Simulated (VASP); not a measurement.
Consider the following.

```yaml
crystal:
  lattice:
    - [0.00000, 2.69927, 2.69927]
    - [2.69927, 0.00000, 2.69927]
    - [2.69927, 2.69927, 0.00000]
  atoms:
    - { symbol: Cd, position: [0.00000, 0.00000, 0.00000] }
    - { symbol: F, position: [0.25000, 0.25000, 0.25000] }
    - { symbol: F, position: [0.75000, 0.75000, 0.75000] }
```

These are PBEsol GGA, VASP's PBE PAW potentials (set 64) (plane waves; VASP) values and carry that method's errors. Numerical set-up: 600 eV cut-off, 6×6×6 Γ-centred mesh, Gaussian smearing of 0.050 eV, potentials Cd F.

Stress in GPa, positive for a compressed cell; the cube axes lie along x, y and z, and the ions stay on their sites.

```tsv
strain	σxx	σyy	σzz
none	-0.27	-0.27	-0.27
εyy = -1.5 %	0.87	2.54	0.87
εxx = +2.0 %, εzz = +2.0 %	-4.88	-2.77	-4.88
εxx = -1.5 %, εyy = -1.5 %, εzz = -1.5 %	5.23	5.23	5.23
```

Question: Fit C11 and C12 to these rows, and predict the stress for εyy = +3.0 %.

Answer: Least squares on Δσ_i = −C11 ε_i − C12 (ε_j + ε_k) over all components shown gives C11 = 183 GPa and C12 = 76 GPa, and so σxx, σyy, σzz = -2.54, -5.77, -2.54 GPa. The run gave -2.22, -5.36, -2.22 GPa; the difference holds the non-linear terms and numerical noise.

Left out are shears, moved atoms, failed runs and, from the fit, strains over 2.5 %.

The compound is CdF2 in the fluorite structure.
